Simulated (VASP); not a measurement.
# GePd2 (Fm-3m) in VASP: notebook

The runs below take GePd2 through single point, with PBE.

Everything below comes from runs of VASP 6.6.1. Logs are shortened: lines on timing, memory, paths and dates and some standing lists are left out, and cuts for length are marked.

**1. The cell of the first run**

Symmetry: Fm-3m, No. 225, cubic system. The conventional cell has a = 5.878 Å, b = 5.878 Å, c = 5.878 Å, α = 90.00°, β = 90.00°, γ = 90.00°. Ge (site symmetry m-3m) has 8 Pd at 2.55 Å within 3.4 Å. Within 3.4 Å of Pd (site symmetry -43m) lie 4 Ge at 2.55 Å and 6 Pd at 2.94 Å.

The cell was generated, and may not be a known phase.

**2. Single point, PBE, collinear spin**

Contents of INCAR:

```
SYSTEM = GePd2
ALGO = Normal
EDIFF = 1E-6
ENCUT = 500
GGA = PE
GGA_COMPAT = .FALSE.
ISIF = 2
ISMEAR = 0
ISPIN = 2
LASPH = .TRUE.
LCHARG = .FALSE.
LMAXMIX = 4
LORBIT = 11
LREAL = .FALSE.
LWAVE = .FALSE.
MAGMOM = 0 1 1
NBANDS = 28
NELM = 200
PREC = Accurate
SIGMA = 0.1
```

Contents of KPOINTS:

```
k-points
0
G
  6 6 6
  0 0 0
```

Contents of POSCAR:

```
GePd2
1.0
    0.0000000000      2.9387772476      2.9387772476
    2.9387772476      0.0000000000      2.9387772476
    2.9387772476      2.9387772476      0.0000000000
Ge Pd
1 2
Direct
    0.5000000000      0.5000000000      0.5000000000
    0.2500000000      0.2500000000      0.2500000000
    0.7500000000      0.7500000000      0.7500000000
```

Potentials or basis: VASP PAW PBE potentials, release 64 (Ge_d, Pd).

Run with:

```
$ cat potpaw_PBE.64/Ge_d/POTCAR potpaw_PBE.64/Pd/POTCAR > POTCAR
$ mpirun -np 1 vasp_std > vasp.out
```

OUTCAR:

```text
SYSTEM = GePd2
   EDIFF = 1E-6
   ENCUT = 500
   GGA = PE
   ISIF = 2
   ISMEAR = 0
   ISPIN = 2
   LASPH = .TRUE.
   LORBIT = 11
   LREAL = .FALSE.
   NELM = 200
   PREC = Accurate

 ion  position               nearest neighbor table
   1  0.500  0.500  0.500-   2 2.55   2 2.55   2 2.55   2 2.55   3 2.55   3 2.55   3 2.55   3 2.55

   2  0.250  0.250  0.250-   1 2.55   1 2.55   1 2.55   1 2.55   3 2.94   3 2.94   3 2.94   3 2.94
                             3 2.94   3 2.94
   3  0.750  0.750  0.750-   1 2.55   1 2.55   1 2.55   1 2.55   2 2.94   2 2.94   2 2.94   2 2.94
                             2 2.94   2 2.94

  LATTYP: Found a face centered cubic cell.
 ALAT       =     5.8775544952

  Lattice vectors:

 A1 = (   0.0000000000,   2.9387772476,   2.9387772476)
 A2 = (   2.9387772476,   0.0000000000,   2.9387772476)
 A3 = (   2.9387772476,   2.9387772476,   0.0000000000)

Analysis of symmetry for initial positions (statically):
=====================================================================
 Subroutine PRICEL returns:
 Original cell was already a primitive cell.

 Routine SETGRP: Setting up the symmetry group for a
 face centered cubic supercell.

 Subroutine GETGRP returns: Found 48 space group operations
 (whereof 48 operations were pure point group operations)
 out of a pool of 48 trial point group operations.

The static configuration has the point symmetry O_h .

Analysis of symmetry for dynamics (positions and initial velocities):
=====================================================================
 Subroutine PRICEL returns:
 Original cell was already a primitive cell.

 Routine SETGRP: Setting up the symmetry group for a
 face centered cubic supercell.

 Subroutine GETGRP returns: Found 48 space group operations
 (whereof 48 operations were pure point group operations)
 out of a pool of 48 trial point group operations.

The dynamic configuration has the point symmetry O_h .

Analysis of structural, dynamic, and magnetic symmetry:
=====================================================================
 Subroutine PRICEL returns:
 Original cell was already a primitive cell.

 Routine SETGRP: Setting up the symmetry group for a
 face centered cubic supercell.

 Subroutine GETGRP returns: Found 48 space group operations
 (whereof 48 operations were pure point group operations)
 out of a pool of 48 trial point group operations.

The overall configuration has the point symmetry O_h .

 Subroutine INISYM returns: Found 48 space group operations
 (whereof 48 operations are pure point group operations),
 and found     1 'primitive' translations

----------------------------------------------------------------------------------------

                                     Primitive cell

  volume of cell :      50.7610

  direct lattice vectors                    reciprocal lattice vectors
     0.000000000  2.938777248  2.938777248    -0.170138788  0.170138788  0.170138788
     2.938777248  0.000000000  2.938777248     0.170138788 -0.170138788  0.170138788
     2.938777248  2.938777248  0.000000000     0.170138788  0.170138788 -0.170138788

  length of vectors
     4.156058640  4.156058640  4.156058640     0.294689026  0.294689026  0.294689026

  position of ions in fractional coordinates (direct lattice)
     0.500000000  0.500000000  0.500000000
     0.250000000  0.250000000  0.250000000
     0.750000000  0.750000000  0.750000000

  ion indices of the primitive-cell ions
   primitive index   ion index
                 1           1
                 2           2
                 3           3

----------------------------------------------------------------------------------------

 KPOINTS: k-points

Automatic generation of k-mesh.
 Grid dimensions read from file:
 generate k-points for:    6    6    6

 Generating k-lattice:

  Cartesian coordinates                     Fractional coordinates (reciprocal lattice)
    -0.028356465  0.028356465  0.028356465     0.166666667  0.000000000  0.000000000
     0.028356465 -0.028356465  0.028356465     0.000000000  0.166666667  0.000000000
     0.028356465  0.028356465 -0.028356465     0.000000000  0.000000000  0.166666667

  Length of vectors
     0.049114838  0.049114838  0.049114838

  Shift w.r.t. Gamma in fractional coordinates (k-lattice)
     0.000000000  0.000000000  0.000000000

 Subroutine IBZKPT returns following result:
 ===========================================

 Found     16 irreducible k-points:

 Following reciprocal coordinates:
            Coordinates               Weight
  0.000000  0.000000  0.000000      1.000000
  0.166667  0.000000  0.000000      8.000000
  0.333333  0.000000  0.000000      8.000000
  0.500000  0.000000  0.000000      4.000000
  0.166667  0.166667  0.000000      6.000000
  0.333333  0.166667  0.000000     24.000000
[... 8 lines left out ...]
 -0.333333  0.333333  0.166667     24.000000
 -0.333333  0.500000  0.166667     12.000000
   k-points           NKPTS =     16   k-points in BZ     NKDIM =     16   number of bands    NBANDS=     28
   number of dos      NEDOS =    301   number of ions     NIONS =      3
   total plane-waves  NPLWV =  27000
   dimension x,y,z NGX =    30 NGY =   30 NGZ =   30
   dimension x,y,z NGXF=    60 NGYF=   60 NGZF=   60
   ions per type =               1   2
   NGX,Y,Z   is equivalent  to a cutoff of  12.00, 12.00, 12.00 a.u.
   NGXF,Y,Z  is equivalent  to a cutoff of  24.00, 24.00, 24.00 a.u.
 SYSTEM =  GePd2
   PREC   = accura    normal or accurate (medium, high low for compatibility)
   ISTART =      0    job   : 0-new  1-cont  2-samecut
   ICHARG =      2    charge: 1-file 2-atom 10-const
   ISPIN  =      2    spin polarized calculation?
   LNONCOLLINEAR =      F non collinear calculations
   LSORBIT =      F    spin-orbit coupling
   LASPH  =      T    aspherical Exc in radial PAW
   ENCUT  =  500.0 eV  36.75 Ry    6.06 a.u.   7.58  7.58  7.58*2*pi/ulx,y,z
   NELM   =    200;   NELMIN=  2; NELMDL= -5     # of ELM steps
   EDIFF  = 0.1E-05   stopping-criterion for ELM
   LREAL  =      F    real-space projection
   EDIFFG = 0.1E-04   stopping-criterion for IOM
   NSW    =      0    number of steps for IOM
   IBRION =     -1    ionic relax: 0-MD 1-quasi-New 2-CG
   NFREE  =      0    steps in history (QN), initial steepest desc. (CG)
   ISIF   =      2    stress and relaxation
   ISYM   =      2    0-nonsym 1-usesym 2-fastsym
   POTIM  = 0.5000    time-step for ionic-motion
   TEBEG  =    0.0;   TEEND  =   0.0 temperature during run
   PSTRESS=    0.0 pullay stress
   NELECT =      34.0000    total number of electrons
   NUPDOWN=      -1.0000    fix difference up-down
   EMIN   =  10.00;   EMAX   =-10.00  energy-range for DOS
   EFERMI =   0.00;   METHOD = LEGACY
   ISMEAR =     0;   SIGMA  =   0.10  broadening in eV -4-tet -1-fermi 0-gaus
   EFERMI_NEDOS =   21; number of points for ismear=-14 and -15
   IALGO  =     38    algorithm
   IMIX   =      4    mixing-type and parameters
     AMIX     =   0.40;   BMIX     =  1.00
     AMIX_MAG =   1.60;   BMIX_MAG =  1.00
  volume/ion in A,a.u.               =      16.92       114.18
  Fermi-wavevector in a.u.,A,eV,Ry     =   1.432379  2.706803 27.915185  2.051708
  Thomas-Fermi vector in A             =   2.552012
   LORBIT       =     11    0 simple, 1 ext, 2 COOP (PROOUT), +10 PAW based schemes
   GGA     = PE    functional components
   LHFCALC =     F    Hartree Fock is set to
   AEXX    =    0.0000 exact exchange contribution
   IVDW    =     0    specifies the selected vdW correction
   LEPSILON=     F    determine dielectric tensor
   LRPA    =     F    only Hartree local field effects (RPA)
 spin polarized calculation
 Gauss-broadening in eV      SIGMA  =   0.10
  energy-cutoff  :      500.00
  volume of cell :       50.76
 maximum number of plane-waves:      1308
   NGX = 15   NGY = 15   NGZ = 15

 number of electron      33.9999992 magnetization      -0.0009811

 number of electron      33.9999992 magnetization       0.0003920

 Free energy of the ion-electron system (eV)
  ---------------------------------------------------
  ext. energy  EPLUGINS =         0.00000000
  ---------------------------------------------------
  free energy    TOTEN  =       -16.25462581 eV

  energy without entropy =      -16.24418561  energy(sigma->0) =      -16.24940571

 E-fermi :   8.4043     XC(G=0): -11.9862

 val. band max:        8.3772936359   @ k =   0.3333   0.1667   0.0000
 cond. band min:       8.5053021051   @ k =   0.5000   0.3333   0.0000
 fundamental gap:      0.1280084692
 Fermi energy:         8.4042594736

 spin component 1

 k-point     1 :       0.0000    0.0000    0.0000
  band No.  band energies     occupation
      1     -16.5064      1.00000
      2     -16.5064      1.00000
      3     -16.5064      1.00000
      4     -16.4810      1.00000
      5     -16.4810      1.00000
      6      -2.6678      1.00000
[... 20 lines left out ...]
     27      19.6712      0.00000
[... 442 lines left out ...]
      5     -16.4774      1.00000
      6      -1.0655      1.00000
[... 20 lines left out ...]
     27      22.7236      0.00000
     28      23.3398      0.00000
 Fermi energy:         8.4042594736

 spin component 2

 k-point     1 :       0.0000    0.0000    0.0000
  band No.  band energies     occupation
      1     -16.5064      1.00000
      2     -16.5064      1.00000
      3     -16.5064      1.00000
      4     -16.4810      1.00000
      5     -16.4810      1.00000
      6      -2.6679      1.00000
[... 20 lines left out ...]
     27      19.6712      0.00000
[... 443 lines left out ...]
      6      -1.0655      1.00000
[... 20 lines left out ...]
     27      22.7236      0.00000
     28      23.3398      0.00000

------------------------ aborting loop because EDIFF is reached ----------------------------------------

  FORCE on cell =-STRESS in cart. coord.  units (eV):
  Direction    XX          YY          ZZ          XY          YZ          ZX
  --------------------------------------------------------------------------------------
  -------------------------------------------------------------------------------------
  Total        0.0296193      0.0296193      0.0296193      0.0000000     -0.0000000     -0.0000000
  in kB        0.9348776      0.9348776      0.9348776      0.0000000     -0.0000000     -0.0000000
  external PRESSURE =       0.9348776 kB  Pullay stress =       0.0000000 kB

 VOLUME and BASIS-vectors are now :
 -----------------------------------------------------------------------------
  energy-cutoff  :      500.00
  volume of cell :       50.76
      direct lattice vectors                 reciprocal lattice vectors
     0.000000000  2.938777248  2.938777248    -0.170138788  0.170138788  0.170138788
     2.938777248  0.000000000  2.938777248     0.170138788 -0.170138788  0.170138788
     2.938777248  2.938777248  0.000000000     0.170138788  0.170138788 -0.170138788

 POSITION                                       TOTAL-FORCE (eV/Angst)
 -----------------------------------------------------------------------------------
      2.93878      2.93878      2.93878         0.000000      0.000000      0.000000
      1.46939      1.46939      1.46939        -0.000000     -0.000000      0.000000
      4.40817      4.40817      4.40817         0.000000      0.000000     -0.000000
 -----------------------------------------------------------------------------------
    total drift:                                0.000000     -0.000000      0.000000

  FREE ENERGIE OF THE ION-ELECTRON SYSTEM (eV)
  ---------------------------------------------------
  free  energy   TOTEN  =       -16.2546258068 eV

  energy  without entropy=      -16.2441856063  energy(sigma->0) =      -16.24940571

 total charge

# of ion       s       p       d       tot
------------------------------------------
    1        1.116   1.170  10.105  12.391
    2        0.447   0.465   8.577   9.490
    3        0.447   0.465   8.577   9.490
--------------------------------------------------
tot          2.010   2.100  27.260  31.371

 magnetization (x)

# of ion       s       p       d       tot
------------------------------------------
    1       -0.000  -0.000   0.000  -0.000
    2       -0.000  -0.000  -0.000  -0.000
    3       -0.000  -0.000  -0.000  -0.000
--------------------------------------------------
tot         -0.000  -0.000  -0.000  -0.000
```

Wall time 49 s (1 thread of Intel Xeon 8481C, shared host); peak memory 0.2 GiB.

Results:

| Property | Result |
| --- | --- |
| Free energy | -16.2546 eV |
| Pressure | 0.1 GPa |
| Band gap on the k mesh | zero (filled and empty bands overlap) |
| Net moment | 0.00 μB per cell |
| Valence electrons inside the program's atomic spheres | Ge 12.39; Pd 9.49 |

Levels at points of the mesh, in eV from the Fermi level:
Spin up:
```csv
k point,band 14,band 15,band 16,band 17,band 18,band 19,band 20,band 21
"(0.00, 0.00, 0.00)",-2.16,-1.25,-1.25,2.60,4.48,4.48,4.48,5.28
"(0.50, 0.00, 0.00)",-3.11,-3.11,-3.07,-2.34,3.16,3.16,3.87,6.98
"(0.50, 0.50, 0.00)",-2.95,-2.07,-1.31,-0.82,-0.82,-0.22,4.65,4.73
```
Spin down:
```tsv
k point	band 15	band 16	band 17	band 18	band 19	band 20
(0.00, 0.00, 0.00)	-1.25	-1.25	2.60	4.48	4.48	4.48
(0.50, 0.00, 0.00)	-3.11	-3.07	-2.34	3.16	3.16	3.87
(0.50, 0.50, 0.00)	-2.07	-1.31	-0.82	-0.82	-0.22	4.65
```

**3. Single point, PBE**

Contents of INCAR:

```
SYSTEM = GePd2
ALGO = Normal ; EDIFF = 1E-6
ENCUT = 500 ; GGA = PE
GGA_COMPAT = .FALSE. ; ISIF = 2
ISMEAR = 0 ; LASPH = .TRUE.
LCHARG = .TRUE. ; LELF = .TRUE.
LREAL = .FALSE. ; LVHAR = .TRUE.
LWAVE = .FALSE. ; NBANDS = 24
NELM = 120 ; PREC = Accurate
SIGMA = 0.1
```

KPOINTS is that of step 2.

POSCAR is that of step 2.

Potentials or basis: VASP PAW PBE potentials, release 64 (Ge_d, Pd).

Run with:

```
$ cat potpaw_PBE.64/Ge_d/POTCAR potpaw_PBE.64/Pd/POTCAR > POTCAR
$ mpirun -np 1 vasp_std > vasp.out
```

Wall time 19 s (1 thread of Intel Xeon 8481C, shared host); peak memory 0.17 GiB.

Results (log left out):

```yaml
Free_energy: -16.2546 eV
Pressure: 0.2 GPa
Band_gap_on_the_k_mesh: zero (bands 17 and 18 overlap by 3.42 eV)
```

Levels at points of the mesh, in eV from the Fermi level:
| k point | band 15 | band 16 | band 17 | band 18 | band 19 | band 20 |
| --- | --- | --- | --- | --- | --- | --- |
| (0.00, 0.00, 0.00) | -1.25 | -1.25 | 2.60 | 4.48 | 4.48 | 4.48 |
| (0.50, 0.00, 0.00) | -3.11 | -3.07 | -2.33 | 3.16 | 3.16 | 3.87 |
| (0.50, 0.50, 0.00) | -2.07 | -1.31 | -0.82 | -0.82 | -0.22 | 4.65 |

The gap in the log of VASP goes by the Fermi energy; the results here count the filled bands.